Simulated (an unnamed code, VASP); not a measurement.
# In2O: VASP beside the unnamed code, part 2 of 2

Aim: how closely do two programs agree when they are given the same cell, functional and k mesh? The cell is generated by rule, not measured, and may not be a known phase. The cell is taken from a series of runs on this material, whose earlier steps may have relaxed, scaled, displaced or heated it; both programs get it as it stands.

VASP 6.6.1 and the unnamed code.

So far: Starting point; VASP: relaxation of cell and atoms, PBEsol, pair 1.

## 3. The unnamed code: relaxation of cell and atoms, PBEsol, pair 1

Level of this step: the unnamed code beside VASP: Kohn-Sham DFT, plane waves, PBEsol (unnamed code).

The unnamed code runs on its default PAW (the set named soft_2) files.

The same cell, functional, mesh and smearing now go to the unnamed code, which takes its cutoff from its data sets.

input.yaml

```yaml
crystal:
  lattice:
    - [5.0245189829, 0.0, 0.0]
    - [0.0, 5.0245189829, 0.0]
    - [0.0, 0.0, 5.0245189829]
  atoms:
    - { symbol: O, position: [0.0, 0.0, 0.0] }
    - { symbol: O, position: [0.5, 0.5, 0.5] }
    - { symbol: In, position: [0.25, 0.25, 0.25] }
    - { symbol: In, position: [0.75, 0.75, 0.25] }
    - { symbol: In, position: [0.75, 0.25, 0.75] }
    - { symbol: In, position: [0.25, 0.75, 0.75] }
kpoints:
  mp_grid: { grid: [8, 8, 8] }
hamiltonian:
  xc: pbesol
scf:
  occupations: { method: gaussian, width: 0.1 }
output:
  forces: true
  stress: true
  eigenvalues: true
relax:
  adjacent_minimum: "off"
  f_tol: 0.005
  max_steps: 80
  cell: { stress_tol: 0.05 }
```

Launch:

```
> dft run input.yaml --threads 8 --pin off --max-ram 14336MiB --backend cpu --events-out ev --progress --plain --runs-dir out
```

Numbers of over 12 decimals in the logs are rounded to 6 here.

What it wrote:

```text
Engine: dft, x86_64-unknown-linux-gnu
Pseudopotentials: kind: paw
Pseudopotential: O, paw, valence charge 6, recommended cutoff 420 eV (normal), O.paw
Pseudopotential: In, paw, valence charge 13, recommended cutoff 420 eV (normal), In.paw
Functional definition: PBEsol
  exchange = pbesol_x
  correlation = pbesol_c
Crystal: 6 atoms, lattice volume = 126.848 Å³
Basis set: ecut = 420 eV, 2517 PW (Γ), exchange–correlation on 72×72×72 points (8 copies of the dense FFT grid, shifted against one another)
Bands: 39, of which v1, the nominal top of the filled ones, is band 32 counted from 1 (31 counted from 0)
Symmetry: 48 space group operations
Space group: Pn-3m (ITA 224), of the structure as read, at distance tolerance 5.0e-5 Å
k-points: 35 of 512
Non-local potential: O, projectors of the file, l = 0: 2, l = 1: 2, l = 2: 1
Non-local potential: In, projectors of the file, l = 0: 2, l = 1: 2, l = 2: 2, l = 3: 2
PAW form: soft (Blöchl's): semilocal exchange-correlation on the pseudo side does not see the compensation charge
PAW frozen core: O, regenerated for the run's functional, and the local potential with it (the file was generated under x = pbe(κ = 0.804, μ = 0.219515), c = pbe(β = 0.066725))
PAW frozen core: In, regenerated for the run's functional, and the local potential with it (the file was generated under x = pbe(κ = 0.804, μ = 0.219515), c = pbe(β = 0.066725))
PAW one-centre angular grid: O, 110 points (default); XC on 64 Gauss nodes
PAW one-centre angular grid: In, 590 points (default); XC on 64 Gauss nodes
Initial density: superposition of atomic densities (neutral atoms: chi_scale 0, normalization atom), corrected by the library's trained network
Initial wavefunctions: pseudopotential atomic-orbital guess
Functional: x = pbesol(κ = 0.804, μ = 0.123457), c = pbesol(β = 0.046)
SCF iter   1: F=—  HF=-23220.115760 eV  |F-HF|=—  |Δ(HF+E_count)|=         —  Δρ=1.07e-2  dr2=1.10e-1  ethr=1.77e-3  ⟨swp⟩=7.3  Hψ=5682  notcnv=0
preconditioner: auto → Kerker (q_TF=auto, 2.434 Å⁻¹)  [metal: Δε(μ)=0.031 eV  Ē_g=14.278 eV  σ=0.100 eV  W_gap=0.17  n_scr=26 (ndim 8)  ℏωp=26.4 eV  f_vac=0.000  D(μ)=2.94/eV (n_scr^D=18)]
SCF iter   2: F=—  HF=-23220.092373 eV  |F-HF|=—  |Δ(HF+E_count)|=   2.34e-2  Δρ=4.37e-3  dr2=1.95e-2  ethr=1.72e-4  ⟨swp⟩=2.4  Hψ=2748  notcnv=0  defer=5
SCF iter   3: F=—  HF=-23220.089366 eV  |F-HF|=—  |Δ(HF+E_count)|=   3.01e-3  Δρ=1.20e-3  dr2=1.69e-3  ethr=3.05e-5  ⟨swp⟩=3.0  Hψ=2517  notcnv=0  defer=5
SCF iter   4: F=—  HF=-23220.089267 eV  |F-HF|=—  |Δ(HF+E_count)|=   9.88e-5  Δρ=1.63e-4  dr2=3.62e-5  ethr=2.64e-6  ⟨swp⟩=1.6  Hψ=1927  notcnv=0  defer=5
SCF iter   5: F=—  HF=-23220.089227 eV  |F-HF|=—  |Δ(HF+E_count)|=   4.02e-5  Δρ=3.57e-5  dr2=1.42e-6  ethr=5.65e-8  ⟨swp⟩=2.3  Hψ=2440  notcnv=0  defer=5
SCF iter   6: F=—  HF=-23220.089227 eV  |F-HF|=—  |Δ(HF+E_count)|=   2.20e-7  Δρ=1.01e-5  dr2=1.80e-7  ethr=1.56e-10  ⟨swp⟩=9.7  Hψ=6194  notcnv=0
SCF iter   7: F=-23220.089227 eV  HF=-23220.089227 eV  |F-HF|=3.20e-9  |Δ(HF+E_count)|=   3.40e-8  Δρ=3.25e-6  dr2=1.71e-8  ethr=1.56e-10  ⟨swp⟩=4.0  Hψ=4116  notcnv=0
SCF 1 converged in 7 iterations: F = -23220.089227 eV  dr2 = 1.71e-8
  greatest PAW one-centre occupation: 0.986 electrons in one spin orbital (limit 2), on the In atom at site 5 (counted from 0), in its partial waves of l = 2
relax step   1: F+E_penalty+E_count = -23220.08922695 eV  Δ(F+E_penalty+E_count) = +0.000e0 eV  max|allowed force component| = 5.011e-18 eV/Å  Δτ_max = 0.0000 Å  P = -0.005 GPa  Ω = 126.848 Å³  (7 SCF iters, dr2 threshold 1.00e-7 eV, accepted)
Initial density: handed on by an earlier stage of this run
Initial wavefunctions: pseudopotential atomic-orbital guess (no wavefunctions were taken with the density)
iter 1 solved again at ethr=1.65e-8 eV; its pass at ethr=3.10e-3 eV (dr2=1.06e-5 eV) is discarded
SCF iter   1: F=—  HF=-23220.089273 eV  |F-HF|=—  |Δ(HF+E_count)|=         —  Δρ=3.23e-6  dr2=1.68e-8  ethr=1.65e-8  ⟨swp⟩=3.5  Hψ=9516  notcnv=0
preconditioner: auto → Kerker (q_TF=auto, 2.434 Å⁻¹)  [metal: Δε(μ)=0.078 eV  Ē_g=14.385 eV  σ=0.100 eV  W_gap=0.40  n_scr=26 (ndim 8)  ℏωp=26.4 eV  f_vac=0.000  D(μ)=2.86/eV (n_scr^D=18)]
SCF iter   2: F=—  HF=-23220.089227 eV  |F-HF|=—  |Δ(HF+E_count)|=   4.58e-5  Δρ=1.94e-6  dr2=7.47e-9  ethr=2.63e-11  ⟨swp⟩=2.4  Hψ=2512  notcnv=0
[...]
SCF iter   4: F=—  HF=-23220.089227 eV  |F-HF|=—  |Δ(HF+E_count)|=  3.71e-10  Δρ=2.65e-7  dr2=9.15e-11  ethr=1.83e-12  ⟨swp⟩=2.1  Hψ=1680  notcnv=0
iter 5 did not close the SCF: its close was put off for the readings that it lacked (scf_convergence_deferred on its scf_iter line)
SCF iter   5: F=-23220.089227 eV  HF=-23220.089227 eV  |F-HF|=3.64e-12  |Δ(HF+E_count)|=  1.09e-11  Δρ=5.79e-8  dr2=3.83e-12  ethr=1.00e-12  ⟨swp⟩=1.0  Hψ=1365  notcnv=0
iter 6 did not close the SCF: its close was put off for the readings that it lacked (scf_convergence_deferred on its scf_iter line)
SCF iter   6: F=-23220.089227 eV  HF=-23220.089227 eV  |F-HF|=1.46e-11  |Δ(HF+E_count)|=  3.64e-12  Δρ=1.66e-8  dr2=5.67e-13  ethr=1.00e-12  ⟨swp⟩=1.0  Hψ=1365  notcnv=0
iter 7 did not close the SCF: its close was put off for the readings that it lacked (scf_convergence_deferred on its scf_iter line)
SCF iter   7: F=-23220.089227 eV  HF=-23220.089227 eV  |F-HF|=0.00e0  |Δ(HF+E_count)|=    0.00e0  Δρ=4.12e-9  dr2=2.11e-14  ethr=1.00e-12  ⟨swp⟩=1.0  Hψ=1365  notcnv=0
iter 8 did not close the SCF: its close was put off for the readings that it lacked (scf_convergence_deferred on its scf_iter line)
SCF iter   8: F=-23220.089227 eV  HF=-23220.089227 eV  |F-HF|=7.28e-12  |Δ(HF+E_count)|=    0.00e0  Δρ=6.80e-10  dr2=5.27e-16  ethr=1.00e-12  ⟨swp⟩=1.0  Hψ=1365  notcnv=0
SCF iter   9: F=-23220.089227 eV  HF=-23220.089227 eV  |F-HF|=3.64e-12  |Δ(HF+E_count)|=  3.64e-12  Δρ=1.51e-10  dr2=2.98e-17  ethr=1.00e-12  ⟨swp⟩=1.0  Hψ=2880  notcnv=0
SCF 2 converged in 9 iterations: F = -23220.089227 eV  dr2 = 2.98e-17
  greatest PAW one-centre occupation: 0.986 electrons in one spin orbital (limit 2), on the In atom at site 4 (counted from 0), in its partial waves of l = 2
relax step   2: F+E_penalty+E_count = -23220.08922696 eV  Δ(F+E_penalty+E_count) = -4.642e-9 eV  max|allowed force component| = 8.730e-29 eV/Å  Δτ_max = 0.0000 Å  P = -0.005 GPa  Ω = 126.848 Å³  stress off target by 4.92e-3 GPa  SCF on the basis re-selected at this cell (its energy is not comparable with the rows above)  (9 SCF iters)
basis re-selected at this cell: Δ(F+E_penalty+E_count) = -4.642e-9 eV, ΔP = +0.000 GPa vs the last step (what re-selecting the basis moved, of the pressure what is left beyond the Pulay correction that the steps carried, after the strain that the cell walked since its last selection, with what the two solves' SCF thresholds leave and, on support functions, any second-order correction that the steps lacked; it is no m [...]
SCF converged after 9 iterations
Free energy (F): -23220.089227 eV
Harris-Foulkes:  -23220.089227 eV  (|F-HF|=3.64e-12)
Internal energy: -23220.074909 eV  (E = F + TS)
E sigma→0 (E₀):  -23220.082068 eV
Entropy (-TS):   -0.014318 eV (-2.386 meV/atom)
Fermi energy:    8.835589 eV
--- Per-component energies (eV) ---
  E_band       = -163.882669
  E_kinetic    = 1318.457669
  E_local      = -5410.518218  (includes V_loc(G=0)·N_el)
  E_nonlocal   = 1574.531930
  E_hartree    = 2110.149412
  E_xc         = -995.265553
  E_vxc        = -580.898367  (∫ρ·V_xc dr)
  E_paw        = -16643.257640  (= ΣΔE_a)
  E_vpaw       = -1285.759340  (= ΣTr[D̂ρ^β])
  E_aug_tail   = 0.004834  (compensation charges beyond the density's cutoff)
  E_ewald      = -5175.191529
  E_core_change = 1.014186  (= ΣΔE_core)
  E_smearing   = -0.014318  (= −TS)
  E_closure    = -0.000000  (closes the sum)
  Σ components = -23220.089227   (vs F -23220.089227, Δ=0.00e0)
--- Forces (eV/Å), atoms counted from 1 ---
  atom   1  O      0.00000000     0.00000000     0.00000000
  atom   2  O      0.00000000     0.00000000     0.00000000
  atom   3  In    -0.00000000     0.00000000    -0.00000000
  atom   4  In    -0.00000000    -0.00000000     0.00000000
  atom   5  In    -0.00000000    -0.00000000     0.00000000
  atom   6  In    -0.00000000     0.00000000    -0.00000000
  max |Σ_I F_I| component: 3.85e-28 eV/Å
--- Stress (GPa, compression-positive) ---
       -0.004923       0.000000       0.000000
       -0.000000      -0.004923       0.000000
        0.000000       0.000000      -0.004923
  P = ⅓ Tr σ = -0.0049 GPa (-0.049 kbar)
--- Band table (eV; the first three rows and the last of 35) ---
  k-point 0: bands = [... 28 lower, 3.9745, 7.0368, 7.0368, 10.1919, 10.1919, 10.1919, 12.3483, 12.3483, ... 3 higher]
  k-point 1: bands = [... 28 lower, 4.2917, 7.1518, 7.2677, 9.9926, 10.1034, 10.1034, 11.7928, 12.2028, ... 3 higher]
  k-point 2: bands = [... 28 lower, 4.9474, 7.4926, 7.5309, 9.9005, 9.9005, 9.9238, 10.7557, 11.9199, ... 3 higher]
  k-point 34: bands = [... 28 lower, 8.0908, 8.1315, 8.1315, 8.1315, 8.5348, 8.5348, 8.5348, 10.9261, ... 3 higher]
--- Relaxed structure (1 steps of the walk, 1 accepted, 1 SCFs on fresh bases) ---
  F+E_penalty+E_count = -23220.08922696 eV   max|allowed force component| = 8.730e-29 eV/Å   (the final SCF, on the basis selected at the relaxed cell)
  cell:  # Å, volume = 126.8480 Å³
    - [5.0245189829, 0.0, 0.0]
    - [0.0, 5.0245189829, 0.0]
    - [0.0, 0.0, 5.0245189829]
  atoms:
    - { symbol: O, position: [0.0, 0.0, 0.0] }
    - { symbol: O, position: [0.5, 0.5, 0.5] }
    - { symbol: In, position: [0.25, 0.25, 0.25] }
    - { symbol: In, position: [0.750000, 0.750000, 0.25] }
    - { symbol: In, position: [0.750000, 0.25, 0.750000] }
    - { symbol: In, position: [0.25, 0.750000, 0.750000] }
```

The job ended after 2.5 s (8 threads of Intel Xeon Platinum 8488C (Sapphire Rapids), shared host; peak memory 0.72 GiB).

## 4. Side by side

Known differences besides the potentials themselves: the cutoff is 420 eV in the unnamed code and 600 eV in VASP; the unnamed code makes its cores anew for this functional, VASP keeps those of its PBE data sets; the unnamed code adds a Pulay correction to the stress that steers its cell, VASP none. Total energies have different zeros and are not compared.

Both answers:

```csv
quantity,unnamed code,VASP,difference
volume (Å³),126.85,127.16,-0.25 %
"edge a after relaxation, in the typed setting (Å)",5.024,5.029,-0.08 %
```

## 5. VASP: relaxation of cell and atoms, PBEsol, pair 2

The relaxed volume is the usual yardstick between codes: in a stiff, nearly cubic crystal its relative difference is about their pressure difference at one cell divided by the bulk modulus. Its start cell is another than that of the pair before, and may be another structure of the material.

INCAR

```
SYSTEM = In2O
PREC = Accurate
ENCUT = 600
EDIFF = 1E-07
NELM = 120
ISMEAR = 1
SIGMA = 0.2
LREAL = .FALSE.
ALGO = Normal
GGA = PS
NBANDS = 39
LORBIT = 11
LWAVE = .FALSE.
LCHARG = .FALSE.
ISIF = 3
IBRION = 2
NSW = 80
EDIFFG = -0.005
LASPH = .TRUE.
GGA_COMPAT = .FALSE.
NELMIN = 4
KPAR = 2
```

POSCAR

```
In2O
1.0
    7.5667270000      0.0000000000      0.0000000000
    0.0000000000      3.2077010000      0.0000000000
    0.0000000000      0.0000000000      4.7052370000
O In
2 4
Direct
    0.7500000991      0.0000000000      0.7815563807
    0.2500000330      0.0000000000      0.2184436193
    0.7500000991      0.5000001559      0.0921789912
    0.2500000330      0.5000001559      0.9078210088
    0.5000000661      0.0000000000      0.4999998937
    0.0000000000      0.0000000000      0.4999998937
```

KPOINTS

```
Automatic mesh
0
Gamma
6 12 8
0 0 0
```

PAW data sets: O and In_d (PBE family, release 64).

Launch:

```
> mpirun -np 2 vasp_std
```

What it wrote:

```text
[banner, memory and clock lines left out]
running    2 mpi-ranks, on    1 nodes
[...]
[... a notice as in an earlier step ...]

 LDA part: xc-table for (Slater+PW92), standard interpolation
 POSCAR, INCAR and KPOINTS ok, starting setup
[...]
entering main loop
       N       E                     dE             d eps       ncg     rms          rms(c)
DAV:   1     0.773410657838E+03    0.77341E+03   -0.33408E+04 10950   0.255E+03
DAV:   2     0.101215029768E+03   -0.67220E+03   -0.64916E+03 10948   0.601E+02
DAV:   3    -0.216424275444E+02   -0.12286E+03   -0.11762E+03 13394   0.243E+02
DAV:   4    -0.302030090564E+02   -0.85606E+01   -0.84574E+01 13455   0.664E+01
[...]
DAV:  14    -0.265592116531E+02    0.53032E-06   -0.22933E-06 15964   0.132E-02    0.745E-03
DAV:  15    -0.265592115004E+02    0.15276E-06   -0.12898E-07  8408   0.324E-03    0.192E-03
DAV:  16    -0.265592114081E+02    0.92286E-07   -0.79457E-08  7385   0.336E-03
   1 F= -.26559211E+02 E0= -.26558864E+02  d E =-.265592E+02
[... from here on, the cycles between the ionic steps are left out ...]
   2 F= -.26559503E+02 E0= -.26559164E+02  d E =-.291580E-03
   4 F= -.26559602E+02 E0= -.26559297E+02  d E =-.864954E-04
   5 F= -.26559629E+02 E0= -.26559368E+02  d E =-.113829E-03
   6 F= -.26559631E+02 E0= -.26559362E+02  d E =-.116135E-03
   7 F= -.26559648E+02 E0= -.26559381E+02  d E =-.166095E-04
   8 F= -.26559657E+02 E0= -.26559394E+02  d E =-.254182E-04
   9 F= -.26559670E+02 E0= -.26559407E+02  d E =-.135029E-04
  10 F= -.26559672E+02 E0= -.26559409E+02  d E =-.148901E-04
  11 F= -.26559671E+02 E0= -.26559408E+02  d E =-.139066E-04
  12 F= -.26559671E+02 E0= -.26559408E+02  d E =-.145970E-04
  13 F= -.26559683E+02 E0= -.26559427E+02  d E =-.112724E-04
  14 F= -.26559688E+02 E0= -.26559442E+02  d E =-.161426E-04
[...]
reached required accuracy - stopping structural energy minimisation
```

OUTCAR, selected parts (step 5):

```text
  Total       -0.0019111     -0.0064351     -0.0025027      0.0000000      0.0000000      0.0000000
  in kB       -0.0267447     -0.0900554     -0.0350239      0.0000000      0.0000000      0.0000000
  external PRESSURE =      -0.0506080 kB  Pullay stress =       0.0000000 kB

 POSITION                                       TOTAL-FORCE (eV/Angst)
 -----------------------------------------------------------------------------------
      5.68642      0.00000      3.68027        -0.000000      0.000000      0.000536
      1.89547      0.00000      1.03581         0.000000      0.000000     -0.000536
      5.68642      1.60091      0.43225        -0.000000      0.000000     -0.000449
      1.89547      1.60091      4.28383         0.000000      0.000000      0.000449
      3.79095      0.00000      2.35804        -0.000000      0.000000      0.000000
      0.00000      0.00000      2.35804        -0.000000      0.000000      0.000000
 -----------------------------------------------------------------------------------
    total drift:                                0.000843     -0.000243     -0.000975

  FREE ENERGIE OF THE ION-ELECTRON SYSTEM (eV)
  ---------------------------------------------------
  free  energy   TOTEN  =       -26.5596876080 eV

  energy  without entropy=      -26.5589504601  energy(sigma->0) =      -26.55944189

[... 1 part as in an earlier step ...]

[... 3 further parts left out ...]
[key lines of the parts left out:]
E-fermi :   7.3496
```

The run keeps the 8 symmetry operations of its start, so it cannot find a distortion of lower symmetry.

## 6. The unnamed code: relaxation of cell and atoms, PBEsol, pair 2

The same cell, functional, mesh and smearing now go to the unnamed code, which takes its cutoff from its data sets.

The cell is taken from a series of runs on this material, whose earlier steps may have relaxed, scaled, displaced or heated it; both programs get it as it stands.

input.yaml

```yaml
crystal:
  lattice:
    - [7.5667274748, 0.0, 0.0]
    - [0.0, 3.2077013355, 0.0]
    - [0.0, 0.0, 4.7052369592]
  atoms:
    - { symbol: O, position: [0.75, 0.0, 0.7815564439] }
    - { symbol: O, position: [0.25, 0.0, 0.2184435561] }
    - { symbol: In, position: [0.75, 0.5, 0.0921789676] }
    - { symbol: In, position: [0.25, 0.5, 0.9078210324] }
    - { symbol: In, position: [0.5, 0.0, 0.5] }
    - { symbol: In, position: [0.0, 0.0, 0.5] }
kpoints:
  mp_grid: { grid: [6, 12, 8] }
hamiltonian:
  xc: pbesol
scf:
  occupations: { method: methfessel_paxton, width: 0.2 }
output:
  forces: true
  stress: true
  eigenvalues: true
relax:
  adjacent_minimum: "off"
  f_tol: 0.001
  max_steps: 60
  cell: { stress_tol: 0.01 }
```

Launch:

```
> dft run input.yaml --threads 8 --pin off --max-ram 14336MiB --backend cpu --events-out ev --progress --plain --runs-dir out
```

What it wrote:

```text
[...]
Crystal: 6 atoms, lattice volume = 114.205 Å³
Basis set: ecut = 420 eV, 2237 PW (Γ), exchange–correlation on 108×48×64 points (8 copies of the dense FFT grid, shifted against one another)
Bands: 39, of which v1, the nominal top of the filled ones, is band 32 counted from 1 (31 counted from 0)
Symmetry: 8 space group operations
[...]
k-points: 140 of 576
[...]
cell:  # Å, volume = 114.4307 Å³
    - [7.582100, 0, 0]
    - [0, 3.200779, 0]
    - [0, 0, 4.715171]
  atoms:
    - { symbol: O, position: [0.75, 0, 0.780298] }
    - { symbol: O, position: [0.25, 0, 0.219702] }
    - { symbol: In, position: [0.75, 0.5, 0.090683] }
    - { symbol: In, position: [0.25, 0.5, 0.909317] }
    - { symbol: In, position: [0.5, 0, 0.5] }
    - { symbol: In, position: [0, 0, 0.5] }
[key lines of the parts left out:]
SCF converged after 6 iterations
Free energy (F): -23222.405030 eV
Fermi energy:    10.265123 eV
P = ⅓ Tr σ = 0.0045 GPa (0.045 kbar)
```

It took 16 s on 8 threads of Intel Xeon Platinum 8488C (Sapphire Rapids), shared host; peak memory 0.92 GiB.

## 7. Side by side

The two programs side by side:

```csv
quantity,unnamed code,VASP,difference
volume (Å³),114.43,114.49,-0.05 %
"edge a after relaxation, in the typed setting (Å)",7.582,7.582,+0.00 %
"edge b after relaxation, in the typed setting (Å)",3.201,3.202,-0.03 %
"edge c after relaxation, in the typed setting (Å)",4.715,4.716,-0.02 %
```

## 8. Results

| Quantity | Value |
| --- | --- |
| difference in volume (relaxation of cell and atoms, PBEsol, pair 1) | -0.25 % |
| difference in volume (relaxation of cell and atoms, PBEsol, pair 2) | -0.049 % |

In words: The difference in volume is -0.25 % (relaxation of cell and atoms, PBEsol, pair 1), within the 1.2 % picked in this series as the mark of a large difference, as far as the stopping tolerances let one tell. 1 further pair of this series is not shown here. How closely two codes agree says nothing of how well the functional describes the real material.

[Lines on the potential files, build, host, timing and source positions are cut from VASP's logs without a mark.]

[Logs are printed without paths, hosts, clocks, repeated set-up lines and the standing remarks that a program may print on its own settings, such as how far it seeks lower states.]

[Hosts, paths, dates, database ids (printed as entryN), source tags and the programs' standing remarks are cut or masked in the printed files.]

[VASP runs that did not converge can be left out without a line of their own.]
